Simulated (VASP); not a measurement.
# ZrGeW4 (F-43m) in VASP: a series of runs

The runs below take ZrGeW4 through single point, with r2SCAN.

All numbers are computed with VASP 6.6.1; they aren't measurements. Logs are shortened: lines on timing, memory, paths and dates and some standing lists are left out, and cuts for length are marked.

## 1. Starting point

It takes space group F-43m (No. 216, cubic). The conventional cell has a = 7.522 Å, b = 7.522 Å, c = 7.522 Å, α = 90.00°, β = 90.00°, γ = 90.00°. Zr (site symmetry -43m) is surrounded by 12 W at 3.12 Å and 4 Ge at 3.26 Å. W (site symmetry 3m) has 6 W at 2.65 to 2.67 Å as nearest neighbours. Ge (site symmetry -43m) has 12 W at 3.12 Å and 4 Zr at 3.26 Å as nearest neighbours.

The cell was built by a generator and needn't be a form met in nature.

## 2. Single point, r2SCAN

Contents of POSCAR:

```
ZrGeW4
1.0
    0.0000000000      3.7608494722      3.7608494722
    3.7608494722      0.0000000000      3.7608494722
    3.7608494722      3.7608494722      0.0000000000
Zr W Ge
1 4 1
Direct
    0.0000000000      0.0000000000      0.0000000000
    0.6245067466      0.6245067466      0.6245067466
    0.1264797603      0.6245067466      0.6245067466
    0.6245067466      0.6245067466      0.1264797603
    0.6245067466      0.1264797603      0.6245067466
    0.2500000000      0.2500000000      0.2500000000
```

Contents of INCAR.step1:

```
SYSTEM = ZrGeW4
ALGO = Normal
EDIFF = 1E-4
ENCUT = 520
GGA = PE
ISMEAR = -1
LASPH = .True.
LCHARG = .False.
LREAL = .False.
LWAVE = .True.
NBANDS = 50
NELM = 100
PREC = Accurate
SIGMA = 0.0337
```

Contents of INCAR.step2:

```
SYSTEM = ZrGeW4
ALGO = Normal
EDIFF = 1E-6
ENCUT = 520
ISIF = 2
ISMEAR = -1
ISTART = 1
LASPH = .True.
LCHARG = .True.
LELF = .True.
LMIXTAU = .True.
LREAL = .False.
LVHAR = .True.
LWAVE = .False.
METAGGA = R2SCAN
NBANDS = 50
NELM = 100
PREC = Accurate
SIGMA = 0.0337
```

Contents of KPOINTS:

```
k-points
0
Gamma
  8 8 8
  0 0 0
```

Potentials or basis: VASP PAW PBE potentials, release 64 (Zr_sv, W_sv, Ge_d).

Launch:

```
> cat potpaw_PBE.64/Zr_sv/POTCAR potpaw_PBE.64/W_sv/POTCAR potpaw_PBE.64/Ge_d/POTCAR > POTCAR
> cp INCAR.step1 INCAR
> mpirun -np 1 vasp_std > vasp.out
> cp INCAR.step2 INCAR
> mpirun -np 1 vasp_std > vasp.out
```

OUTCAR:

```text
SYSTEM = ZrGeW4
   EDIFF = 1E-6
   ENCUT = 520
   ISIF = 2
   ISMEAR = -1
   ISTART = 1
   LASPH = .True.
   LREAL = .False.
   METAGGA = R2SCAN
   NELM = 100
   PREC = Accurate

 ion  position               nearest neighbor table
   1  0.000  0.000  0.000-   3 3.12   4 3.12   5 3.12   2 3.12   2 3.12   2 3.12   5 3.12   3 3.12
                             5 3.12   4 3.12   3 3.12   4 3.12   6 3.26   6 3.26   6 3.26   6 3.26
   2  0.625  0.625  0.625-   3 2.65   4 2.65   5 2.65   3 2.67   5 2.67   4 2.67   6 3.12   6 3.12
                             6 3.12   1 3.12   1 3.12   1 3.12
   3  0.126  0.625  0.625-   2 2.65   4 2.65   5 2.65   5 2.67   4 2.67   2 2.67   6 3.12   6 3.12
                             6 3.12   1 3.12   1 3.12   1 3.12
   4  0.625  0.625  0.126-   2 2.65   3 2.65   5 2.65   5 2.67   3 2.67   2 2.67   6 3.12   6 3.12
                             6 3.12   1 3.12   1 3.12   1 3.12
   5  0.625  0.126  0.625-   2 2.65   3 2.65   4 2.65   3 2.67   4 2.67   2 2.67   6 3.12   6 3.12
                             6 3.12   1 3.12   1 3.12   1 3.12
   6  0.250  0.250  0.250-   3 3.12   5 3.12   3 3.12   4 3.12   4 3.12   5 3.12   2 3.12   2 3.12
                             2 3.12   3 3.12   4 3.12   5 3.12   1 3.26   1 3.26   1 3.26   1 3.26

  LATTYP: Found a face centered cubic cell.
 ALAT       =     7.5216989444

  Lattice vectors:

 A1 = (   0.0000000000,   3.7608494722,   3.7608494722)
 A2 = (   3.7608494722,   0.0000000000,   3.7608494722)
 A3 = (   3.7608494722,   3.7608494722,   0.0000000000)

Analysis of symmetry for initial positions (statically):
=====================================================================
 Subroutine PRICEL returns:
 Original cell was already a primitive cell.

 Routine SETGRP: Setting up the symmetry group for a
 face centered cubic supercell.

 Subroutine GETGRP returns: Found 24 space group operations
 (whereof 24 operations were pure point group operations)
 out of a pool of 48 trial point group operations.

The static configuration has the point symmetry T_d .

Analysis of symmetry for dynamics (positions and initial velocities):
=====================================================================
 Subroutine PRICEL returns:
 Original cell was already a primitive cell.

 Routine SETGRP: Setting up the symmetry group for a
 face centered cubic supercell.

 Subroutine GETGRP returns: Found 24 space group operations
 (whereof 24 operations were pure point group operations)
 out of a pool of 48 trial point group operations.

The dynamic configuration has the point symmetry T_d .
[... 110 lines left out ...]
   NSW    =      0    number of steps for IOM
   IBRION =     -1    ionic relax: 0-MD 1-quasi-New 2-CG
   NFREE  =      0    steps in history (QN), initial steepest desc. (CG)
   ISIF   =      2    stress and relaxation
   ISYM   =      2    0-nonsym 1-usesym 2-fastsym
   POTIM  = 0.5000    time-step for ionic-motion
   TEBEG  =    0.0;   TEEND  =   0.0 temperature during run
   PSTRESS=    0.0 pullay stress
   NELECT =      82.0000    total number of electrons
   NUPDOWN=      -1.0000    fix difference up-down
   EMIN   =  10.00;   EMAX   =-10.00  energy-range for DOS
   EFERMI =   0.00;   METHOD = LEGACY
   ISMEAR =    -1;   SIGMA  =   0.03  broadening in eV -4-tet -1-fermi 0-gaus
   EFERMI_NEDOS =   21; number of points for ismear=-14 and -15
   IALGO  =     38    algorithm
   IMIX   =      4    mixing-type and parameters
     AMIX     =   0.40;   BMIX     =  1.00
     AMIX_MAG =   1.60;   BMIX_MAG =  1.00
  volume/ion in A,a.u.               =      17.73       119.66
  Fermi-wavevector in a.u.,A,eV,Ry     =   1.501010  2.836497 30.654336  2.253030
  Thomas-Fermi vector in A             =   2.612436
   LORBIT       =      0    0 simple, 1 ext, 2 COOP (PROOUT), +10 PAW based schemes
   METAGGA = R2SCAN    functional components
   LHFCALC =     F    Hartree Fock is set to
   AEXX    =    0.0000 exact exchange contribution
   IVDW    =     0    specifies the selected vdW correction
   LEPSILON=     F    determine dielectric tensor
   LRPA    =     F    only Hartree local field effects (RPA)
 non-spin polarized calculation
  energy-cutoff  :      520.00
  volume of cell :      106.39
 maximum number of plane-waves:      2884
   NGX = 19   NGY = 19   NGZ = 19

 number of electron      82.0000006 magnetization

 Free energy of the ion-electron system (eV)
  ---------------------------------------------------
  ext. energy  EPLUGINS =         0.00000000
  ---------------------------------------------------
  free energy    TOTEN  =      -239.99798578 eV

  energy without entropy =     -239.98642629  energy(sigma->0) =     -239.99220603

 E-fermi :   9.5605     XC(G=0): -13.7893

 val. band max:        9.5152349805   @ k =  -0.1250   0.1250   0.0000
 cond. band min:       9.5650368150   @ k =   0.3750   0.2500   0.1250
 fundamental gap:      0.0498018344
 Fermi energy:         9.5604935490

 k-point     1 :       0.0000    0.0000    0.0000
  band No.  band energies     occupation
      1     -66.0566      2.00000
      2     -65.8640      2.00000
      3     -65.8640      2.00000
      4     -65.8640      2.00000
      5     -40.4280      2.00000
      6     -30.8026      2.00000
[... 1261 lines left out ...]
     49      12.7648      0.00000
     50      13.1963      0.00000

 [... further k-points ...]

------------------------ aborting loop because EDIFF is reached ----------------------------------------

  FORCE on cell =-STRESS in cart. coord.  units (eV):
  Direction    XX          YY          ZZ          XY          YZ          ZX
  --------------------------------------------------------------------------------------
  -------------------------------------------------------------------------------------
  Total        0.4512028      0.4512028      0.4512028     -0.0000000     -0.0000000      0.0000000
  in kB        6.7950795      6.7950795      6.7950795     -0.0000000     -0.0000000      0.0000000
  external PRESSURE =       6.7950795 kB  Pullay stress =       0.0000000 kB

 VOLUME and BASIS-vectors are now :
 -----------------------------------------------------------------------------
  energy-cutoff  :      520.00
  volume of cell :      106.39
      direct lattice vectors                 reciprocal lattice vectors
     0.000000000  3.760849472  3.760849472    -0.132948687  0.132948687  0.132948687
     3.760849472  0.000000000  3.760849472     0.132948687 -0.132948687  0.132948687
     3.760849472  3.760849472  0.000000000     0.132948687  0.132948687 -0.132948687

 POSITION                                       TOTAL-FORCE (eV/Angst)
 -----------------------------------------------------------------------------------
      0.00000      0.00000      0.00000        -0.000000     -0.000000     -0.000000
      4.69735      4.69735      4.69735        -0.007524     -0.007524     -0.007524
      4.69735      2.82435      2.82435        -0.007524      0.007524      0.007524
      2.82435      2.82435      4.69735         0.007524      0.007524     -0.007524
      2.82435      4.69735      2.82435         0.007524     -0.007524      0.007524
      1.88042      1.88042      1.88042         0.000000     -0.000000     -0.000000
 -----------------------------------------------------------------------------------
    total drift:                               -0.000005     -0.000005     -0.000005

  FREE ENERGIE OF THE ION-ELECTRON SYSTEM (eV)
  ---------------------------------------------------
  free  energy   TOTEN  =      -239.9979857779 eV

  energy  without entropy=     -239.9864262878  energy(sigma->0) =     -239.99220603
```

OSZICAR.step1:

```text
N       E                     dE             d eps       ncg     rms          rms(c)
DAV:   1     0.112472139486E+04    0.11247E+04   -0.45309E+04  3604   0.285E+03
DAV:   2     0.542397996502E+02   -0.10705E+04   -0.10423E+04  2948   0.807E+02
DAV:   3    -0.567444335808E+02   -0.11098E+03   -0.10504E+03  3182   0.189E+02
DAV:   4    -0.651436614488E+02   -0.83992E+01   -0.81575E+01  4152   0.466E+01
DAV:   5    -0.655745369428E+02   -0.43088E+00   -0.42974E+00  4512   0.907E+00    0.412E+01
DAV:   6    -0.635826617878E+02    0.19919E+01   -0.26176E+00  3566   0.105E+01    0.178E+01
DAV:   7    -0.630452125258E+02    0.53745E+00   -0.17329E+00  3800   0.780E+00    0.127E+00
DAV:   8    -0.630395863028E+02    0.56262E-02   -0.11387E-01  3788   0.190E+00    0.646E-01
DAV:   9    -0.630382448250E+02    0.13415E-02   -0.13838E-02  4102   0.648E-01    0.173E-01
DAV:  10    -0.630379658977E+02    0.27893E-03   -0.26071E-03  3536   0.185E-01    0.120E-01
DAV:  11    -0.630379884171E+02   -0.22519E-04   -0.17276E-04  2372   0.740E-02
   1 F= -.63037988E+02 E0= -.63031896E+02  d E =-.121858E-01
```

Run time: 5.7 min. Hardware: 1 thread of AMD EPYC 9R45 (Zen 5), shared host; peak memory 0.31 GiB.

Results:

```
Free energy            : -239.9980 eV
Pressure               : 0.7 GPa
Largest force          : 0.013 eV/Å
Band gap on the k mesh : none (metal or under the smearing width)
```

Forces on the atoms (eV/Å):
```
Zr   0.000  0.000  0.000
W   -0.008 -0.008 -0.008
W   -0.008  0.008  0.008
W    0.008  0.008 -0.008
W    0.008 -0.008  0.008
Ge   0.000  0.000  0.000
```

Levels at points of the mesh, in eV from the Fermi level:
| k point | band 37 | band 38 | band 39 | band 40 | band 41 | band 42 | band 43 | band 44 | band 45 | band 46 |
| --- | --- | --- | --- | --- | --- | --- | --- | --- | --- | --- |
| (0.00, 0.00, 0.00) | -0.40 | -0.40 | -0.40 | 0.21 | 0.21 | 2.19 | 2.19 | 2.19 | 2.61 | 2.61 |
| (0.50, 0.00, 0.00) | -1.48 | -1.47 | -1.47 | -0.96 | -0.96 | 0.43 | 1.86 | 1.86 | 2.18 | 2.31 |
| (0.50, 0.50, 0.00) | -1.59 | -1.57 | -0.89 | -0.89 | -0.51 | -0.51 | -0.38 | 1.00 | 2.06 | 2.32 |

Caveat: the PAW data sets were made with another functional, which shifts forces and pressure a little.

## 3. Single point, r2SCAN

This run uses another cell than the first one, of 15.15 Å³/atom, 0.855 times its volume.

Contents of POSCAR:

```
ZrGeW4
1.0
    0.0000000000      3.5689420500      3.5689420500
    3.5689420500      0.0000000000      3.5689420500
    3.5689420500      3.5689420500      0.0000000000
Zr W Ge
1 4 1
Direct
    0.0000000000      0.0000000000      0.0000000000
    0.6250000000      0.6250000000      0.6250000000
    0.1250000000      0.6250000000      0.6250000000
    0.6250000000      0.6250000000      0.1250000000
    0.6250000000      0.1250000000      0.6250000000
    0.2500000000      0.2500000000      0.2500000000
```

Contents of INCAR.step1:

```
ALGO     = Normal         # electronic algorithm
EDIFF    = 1E-4           # SCF threshold, eV
ENCUT    = 520            # plane-wave cutoff, eV
GGA      = PE             # functional
ISMEAR   = -1             # smearing method
LASPH    = T              # aspherical terms in the spheres
LCHARG   = F              # write CHGCAR
LREAL    = F              # projectors in reciprocal space
LWAVE    = T              # write WAVECAR
NBANDS   = 50             # bands
NELM     = 100            # most SCF steps
PREC     = Accurate       # precision mode
SIGMA    = 0.0337         # smearing width, eV
```

Contents of INCAR.step2:

```
ALGO     = Normal         # electronic algorithm
EDIFF    = 1E-7           # SCF threshold, eV
ENCUT    = 520            # plane-wave cutoff, eV
ISIF     = 2              # what is computed and relaxed
ISMEAR   = -1             # smearing method
ISTART   = 1            
LASPH    = T              # aspherical terms in the spheres
LCHARG   = F              # write CHGCAR
LMIXTAU  = T            
LREAL    = F              # projectors in reciprocal space
LWAVE    = F              # write WAVECAR
METAGGA  = R2SCAN         # meta-GGA
NBANDS   = 50             # bands
NELM     = 100            # most SCF steps
PREC     = Accurate       # precision mode
SIGMA    = 0.0337         # smearing width, eV
```

Contents of KPOINTS:

```
k-points
0
Gamma
  8 8 8
```

Potentials or basis: VASP PAW PBE potentials, release 64 (Zr_sv, W_sv, Ge_d).

Launch:

```
> cat potpaw_PBE.64/Zr_sv/POTCAR potpaw_PBE.64/W_sv/POTCAR potpaw_PBE.64/Ge_d/POTCAR > POTCAR
> cp INCAR.step1 INCAR
> mpirun -np 1 vasp_std > vasp.out
> cp INCAR.step2 INCAR
> mpirun -np 1 vasp_std > vasp.out
```

Run time: 6.7 min. Hardware: 1 thread of AMD EPYC 9R45 (Zen 5), shared host; peak memory 0.3 GiB.

The run converged. Its results:

```
Free energy            : -237.9950 eV
Pressure               : 45.9 GPa
Band gap on the k mesh : none (metal or under the smearing width)
```

Levels at points of the mesh, in eV from the Fermi level:
| k point | band 39 | band 40 | band 41 | band 42 | band 43 | band 44 |
| --- | --- | --- | --- | --- | --- | --- |
| (0.00, 0.00, 0.00) | -0.39 | 0.10 | 0.10 | 2.34 | 2.34 | 2.34 |
| (0.50, 0.00, 0.00) | -1.31 | -1.23 | -1.23 | 0.63 | 1.99 | 1.99 |
| (0.50, 0.50, 0.00) | -1.35 | -1.35 | -0.76 | -0.76 | -0.64 | 1.06 |

Caveat: the pressure on the cell as given is tens of GPa; the PAW data sets were made with another functional, which shifts forces and pressure a little.
